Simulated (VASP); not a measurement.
# LaHg (Cmcm) in VASP: single point with PBEsol

Aim: the single point of LaHg with PBEsol.

All numbers are computed with VASP 6.6.1; they aren't measurements. Logs are shortened: lines on timing, memory, paths and dates and some standing lists are left out, and cuts for length are marked.

## 1. Starting point

Symmetry: Cmcm, No. 63, orthorhombic system. The conventional cell has a = 3.857 Å, b = 12.307 Å, c = 4.929 Å, α = 90.00°, β = 90.00°, γ = 90.00°. Around La (site symmetry m2m) lie 7 Hg at 3.26 to 3.39 Å. Hg (site symmetry m2m) is surrounded by 2 Hg at 3.09 Å and 7 La at 3.26 to 3.39 Å.

The cell comes from a database or a generator and needn't be the stable form of this composition.

## 2. Single point, PBEsol

File INCAR:

```
  ALGO = Fast
  EDIFF = 1E-6
  ENCUT = 520
  GGA = PS
  ISIF = 2
  ISMEAR = 0
  LASPH = True
  LCHARG = False
  LREAL = False
  LWAVE = False
  NBANDS = 31
  NELM = 100
  PREC = Accurate
  SIGMA = 0.05
```

File KPOINTS:

```
k-points
0
Gamma
  8 8 8
```

File POSCAR:

```
LaHg
1.0
    1.9286165198     -6.1536269843      0.0000000000
    1.9286165198      6.1536269843      0.0000000000
    0.0000000000      0.0000000000      4.9294728295
La Hg
2 2
Direct
    0.8514670230      0.1485329770      0.2500000000
    0.1485329770      0.8514670230      0.7500000000
    0.5758037355      0.4241962645      0.2500000000
    0.4241962645      0.5758037355      0.7500000000
```

Potentials or basis: VASP PAW PBE potentials, release 64 (La, Hg).

Run with:

```sh
cat potpaw_PBE.64/La/POTCAR potpaw_PBE.64/Hg/POTCAR > POTCAR
mpirun -np 1 vasp_std > vasp.out
```

OUTCAR:

```text
EDIFF = 1E-6
   ENCUT = 520
   GGA = PS
   ISIF = 2
   ISMEAR = 0
   LASPH = True
   LREAL = False
   NELM = 100
   PREC = Accurate

 ion  position               nearest neighbor table
   1  0.851  0.149  0.250-   4 3.26   4 3.26   4 3.26   4 3.26   3 3.37   3 3.37   3 3.39
   2  0.149  0.851  0.750-   3 3.26   3 3.26   3 3.26   3 3.26   4 3.37   4 3.37   4 3.39
   3  0.576  0.424  0.250-   4 3.09   4 3.09   2 3.26   2 3.26   2 3.26   2 3.26   1 3.37   1 3.37
                             1 3.39
   4  0.424  0.576  0.750-   3 3.09   3 3.09   1 3.26   1 3.26   1 3.26   1 3.26   2 3.37   2 3.37
                             2 3.39

  LATTYP: Found a base centered orthorhombic cell.
 ALAT       =     3.8572330396
 B/A-ratio  =     3.1906949469
 C/A-ratio  =     1.2779815943

  Lattice vectors:

 A1 = (   1.9286165198,  -6.1536269843,   0.0000000000)
 A2 = (   1.9286165198,   6.1536269843,   0.0000000000)
 A3 = (   0.0000000000,   0.0000000000,   4.9294728295)

Analysis of symmetry for initial positions (statically):
=====================================================================
 Subroutine PRICEL returns:
 Original cell was already a primitive cell.

 Routine SETGRP: Setting up the symmetry group for a
 base centered orthorhombic supercell.

 Subroutine GETGRP returns: Found  8 space group operations
 (whereof  4 operations were pure point group operations)
 out of a pool of  8 trial point group operations.

The static configuration has the point symmetry C_2h.
 The point group associated with its full space group is D_2h.

Analysis of symmetry for dynamics (positions and initial velocities):
=====================================================================
 Subroutine PRICEL returns:
 Original cell was already a primitive cell.

 Routine SETGRP: Setting up the symmetry group for a
 base centered orthorhombic supercell.

 Subroutine GETGRP returns: Found  8 space group operations
 (whereof  4 operations were pure point group operations)
 out of a pool of  8 trial point group operations.

The dynamic configuration has the point symmetry C_2h.
 The point group associated with its full space group is D_2h.

 Subroutine INISYM returns: Found  8 space group operations
 (whereof  4 operations are pure point group operations),
 and found     1 'primitive' translations

----------------------------------------------------------------------------------------

                                     Primitive cell

  volume of cell :     117.0058

  direct lattice vectors                    reciprocal lattice vectors
     1.928616520 -6.153626984  0.000000000     0.259253198 -0.081252894  0.000000000
     1.928616520  6.153626984  0.000000000     0.259253198  0.081252894  0.000000000
     0.000000000  0.000000000  4.929472829     0.000000000  0.000000000  0.202861449

  length of vectors
     6.448774050  6.448774050  4.929472829     0.271687786  0.271687786  0.202861449

  position of ions in fractional coordinates (direct lattice)
     0.851467023  0.148532977  0.250000000
     0.148532977  0.851467023  0.750000000
     0.575803736  0.424196264  0.250000000
     0.424196264  0.575803736  0.750000000

  ion indices of the primitive-cell ions
   primitive index   ion index
                 1           1
                 2           2
                 3           3
                 4           4

----------------------------------------------------------------------------------------

 KPOINTS: k-points

Automatic generation of k-mesh.
 Grid dimensions read from file:
 generate k-points for:    8    8    8

 Generating k-lattice:

  Cartesian coordinates                     Fractional coordinates (reciprocal lattice)
     0.032406650 -0.010156612  0.000000000     0.125000000  0.000000000  0.000000000
     0.032406650  0.010156612  0.000000000     0.000000000  0.125000000  0.000000000
     0.000000000  0.000000000  0.025357681     0.000000000  0.000000000  0.125000000

  Length of vectors
     0.033960973  0.033960973  0.025357681

  Shift w.r.t. Gamma in fractional coordinates (k-lattice)
     0.000000000  0.000000000  0.000000000

 Subroutine IBZKPT returns following result:
 ===========================================

 Found    105 irreducible k-points:

 Following reciprocal coordinates:
            Coordinates               Weight
  0.000000  0.000000  0.000000      1.000000
  0.125000  0.000000  0.000000      4.000000
  0.250000  0.000000  0.000000      4.000000
  0.375000 -0.000000  0.000000      4.000000
  0.500000  0.000000  0.000000      2.000000
  0.125000  0.125000  0.000000      2.000000
[... 16 lines left out ...]
  0.125000  0.000000  0.125000      8.000000
  0.250000  0.000000  0.125000      8.000000
 [... further k-points ...]
   k-points           NKPTS =    105   k-points in BZ     NKDIM =    105   number of bands    NBANDS=     31
   number of dos      NEDOS =    301   number of ions     NIONS =      4
   total plane-waves  NPLWV =  92160
   dimension x,y,z NGX =    48 NGY =   48 NGZ =   40
   dimension x,y,z NGXF=    96 NGYF=   96 NGZF=   80
   ions per type =               2   2
   NGX,Y,Z   is equivalent  to a cutoff of  12.37, 12.37, 13.49 a.u.
   NGXF,Y,Z  is equivalent  to a cutoff of  24.75, 24.75, 26.98 a.u.
 SYSTEM =  unknown system
   PREC   = accura    normal or accurate (medium, high low for compatibility)
   ISTART =      0    job   : 0-new  1-cont  2-samecut
   ICHARG =      2    charge: 1-file 2-atom 10-const
   ISPIN  =      1    spin polarized calculation?
   LNONCOLLINEAR =      F non collinear calculations
   LSORBIT =      F    spin-orbit coupling
   LASPH  =      T    aspherical Exc in radial PAW
   ENCUT  =  520.0 eV  38.22 Ry    6.18 a.u.  11.99 11.99  9.17*2*pi/ulx,y,z
   NELM   =    100;   NELMIN=  2; NELMDL= -5     # of ELM steps
   EDIFF  = 0.1E-05   stopping-criterion for ELM
   LREAL  =      F    real-space projection
   EDIFFG = 0.1E-04   stopping-criterion for IOM
   NSW    =      0    number of steps for IOM
   IBRION =     -1    ionic relax: 0-MD 1-quasi-New 2-CG
   NFREE  =      0    steps in history (QN), initial steepest desc. (CG)
   ISIF   =      2    stress and relaxation
   ISYM   =      2    0-nonsym 1-usesym 2-fastsym
   POTIM  = 0.5000    time-step for ionic-motion
   TEBEG  =    0.0;   TEEND  =   0.0 temperature during run
   PSTRESS=    0.0 pullay stress
   NELECT =      46.0000    total number of electrons
   NUPDOWN=      -1.0000    fix difference up-down
   EMIN   =  10.00;   EMAX   =-10.00  energy-range for DOS
   EFERMI =   0.00;   METHOD = LEGACY
   ISMEAR =     0;   SIGMA  =   0.05  broadening in eV -4-tet -1-fermi 0-gaus
   EFERMI_NEDOS =   21; number of points for ismear=-14 and -15
   IALGO  =     68    algorithm
   IMIX   =      4    mixing-type and parameters
     AMIX     =   0.40;   BMIX     =  1.00
     AMIX_MAG =   1.60;   BMIX_MAG =  1.00
  volume/ion in A,a.u.               =      29.25       197.40
  Fermi-wavevector in a.u.,A,eV,Ry     =   1.199292  2.266333 19.569277  1.438301
  Thomas-Fermi vector in A             =   2.335158
   LORBIT       =      0    0 simple, 1 ext, 2 COOP (PROOUT), +10 PAW based schemes
   GGA     = PS    functional components
   LHFCALC =     F    Hartree Fock is set to
   AEXX    =    0.0000 exact exchange contribution
   IVDW    =     0    specifies the selected vdW correction
   LEPSILON=     F    determine dielectric tensor
   LRPA    =     F    only Hartree local field effects (RPA)
 non-spin polarized calculation
 RMM-DIIS sequential band-by-band and
 Gauss-broadening in eV      SIGMA  =   0.05
  energy-cutoff  :      520.00
  volume of cell :      117.01
 maximum number of plane-waves:      3182
   NGX = 23   NGY = 23   NGZ = 19

 number of electron      45.9999997 magnetization

 Free energy of the ion-electron system (eV)
  ---------------------------------------------------
  ext. energy  EPLUGINS =         0.00000000
  ---------------------------------------------------
  free energy    TOTEN  =       -13.89023831 eV

  energy without entropy =      -13.88611868  energy(sigma->0) =      -13.88817849

 E-fermi :   6.2803     XC(G=0): -10.3621

 val. band max:        6.2642329741   @ k =   0.5000   0.2500   0.2500
 cond. band min:       6.3041234702   @ k =   0.2500   0.0000   0.1250
 fundamental gap:      0.0398904961
 Fermi energy:         6.2803191583

 k-point     1 :       0.0000    0.0000    0.0000
  band No.  band energies     occupation
      1     -26.7127      2.00000
      2     -26.6422      2.00000
      3     -10.6221      2.00000
      4     -10.5412      2.00000
      5     -10.2322      2.00000
      6     -10.2114      2.00000
[... 23 lines left out ...]
     30       8.0975      0.00000
     31       8.1820      0.00000

 k-point     2 :       0.1250    0.0000    0.0000
  band No.  band energies     occupation
      1     -26.7029      2.00000
      2     -26.6378      2.00000
      3     -10.6010      2.00000
      4     -10.5235      2.00000
      5     -10.3027      2.00000
      6     -10.2352      2.00000
[... 23 lines left out ...]
     30       8.0663      0.00000
     31       8.0965      0.00000

 k-point     3 :       0.2500    0.0000    0.0000
  band No.  band energies     occupation
      1     -26.6780      2.00000
      2     -26.6281      2.00000
      3     -10.5736      2.00000
      4     -10.5174      2.00000
      5     -10.4751      2.00000
      6     -10.3632      2.00000
[... 23 lines left out ...]
     30       8.0202      0.00000
     31       8.0627      0.00000

 k-point     4 :       0.3750   -0.0000    0.0000
  band No.  band energies     occupation
      1     -26.6496      2.00000
      2     -26.6217      2.00000
      3     -10.7267      2.00000
      4     -10.6946      2.00000
      5     -10.4106      2.00000
      6     -10.3903      2.00000
[... 23 lines left out ...]
     30       7.9584      0.00000
     31       7.9958      0.00000

 k-point     5 :       0.5000    0.0000    0.0000
  band No.  band energies     occupation
      1     -26.6327      2.00000
      2     -26.6241      2.00000
      3     -10.8126      2.00000
      4     -10.7740      2.00000
      5     -10.3646      2.00000
      6     -10.3530      2.00000
[... 23 lines left out ...]
     30       7.9580      0.00000
     31       7.9623      0.00000
[... 542 lines left out ...]
     30       7.9506      0.00000
     31       7.9954      0.00000

 k-point    22 :       0.0000    0.0000    0.1250
  band No.  band energies     occupation
      1     -26.7096      2.00000
      2     -26.6444      2.00000
      3     -10.6096      2.00000
      4     -10.5536      2.00000
      5     -10.2565      2.00000
      6     -10.2158      2.00000
[... 23 lines left out ...]
     30       8.0076      0.00000
     31       8.0313      0.00000

 k-point    23 :       0.1250    0.0000    0.1250
  band No.  band energies     occupation
      1     -26.7000      2.00000
      2     -26.6398      2.00000
      3     -10.5928      2.00000
      4     -10.5317      2.00000
      5     -10.3011      2.00000
      6     -10.2614      2.00000
[... 23 lines left out ...]
     30       8.0282      0.00000
     31       8.1376      0.00000

 k-point    24 :       0.2500    0.0000    0.1250
  band No.  band energies     occupation
      1     -26.6758      2.00000
      2     -26.6296      2.00000
      3     -10.5707      2.00000
      4     -10.5172      2.00000
      5     -10.4757      2.00000
      6     -10.3704      2.00000
[... 23 lines left out ...]
     30       7.9766      0.00000
     31       8.0671      0.00000

 [... further k-points ...]

------------------------ aborting loop because EDIFF is reached ----------------------------------------

  FORCE on cell =-STRESS in cart. coord.  units (eV):
  Direction    XX          YY          ZZ          XY          YZ          ZX
  --------------------------------------------------------------------------------------
  -------------------------------------------------------------------------------------
  Total       -0.5806708     -0.6543711     -0.5724949      0.0000000      0.0000000      0.0000000
  in kB       -7.9512066     -8.9603951     -7.8392536      0.0000000      0.0000000      0.0000000
  external PRESSURE =      -8.2502851 kB  Pullay stress =       0.0000000 kB

 VOLUME and BASIS-vectors are now :
 -----------------------------------------------------------------------------
  energy-cutoff  :      520.00
  volume of cell :      117.01
      direct lattice vectors                 reciprocal lattice vectors
     1.928616520 -6.153626984  0.000000000     0.259253198 -0.081252894  0.000000000
     1.928616520  6.153626984  0.000000000     0.259253198  0.081252894  0.000000000
     0.000000000  0.000000000  4.929472829     0.000000000  0.000000000  0.202861449

 POSITION                                       TOTAL-FORCE (eV/Angst)
 -----------------------------------------------------------------------------------
      1.92862     -4.32559      1.23237         0.000000      0.004314      0.000000
      1.92862      4.32559      3.69710         0.000000     -0.004314     -0.000000
      1.92862     -0.93294      1.23237         0.000000     -0.025964     -0.000000
      1.92862      0.93294      3.69710         0.000000      0.025964     -0.000000
 -----------------------------------------------------------------------------------
    total drift:                                0.000000      0.000000     -0.000000

  FREE ENERGIE OF THE ION-ELECTRON SYSTEM (eV)
  ---------------------------------------------------
  free  energy   TOTEN  =       -13.8902383065 eV

  energy  without entropy=      -13.8861186758  energy(sigma->0) =      -13.88817849
```

It took 14 min on 1 thread of Intel Xeon 6975P-C (Granite Rapids), shared host; peak memory 0.57 GiB.

What came out:

* Free energy: -13.8902 eV
* Pressure: -0.8 GPa
* Largest force: 0.026 eV/Å
* Band gap on the k mesh: none (metal or under the smearing width)

Forces on the atoms (eV/Å):
```
La   0.000  0.004  0.000
La   0.000 -0.004  0.000
Hg   0.000 -0.026  0.000
Hg   0.000  0.026  0.000
```

Stress tensor (GPa, compression positive):
```
-0.80  0.00  0.00
 0.00 -0.90  0.00
 0.00  0.00 -0.78
```

Caveat: the PAW data sets were made with another functional, which shifts forces and pressure a little. Spin-orbit coupling is left out, which matters for the levels of Hg, La.
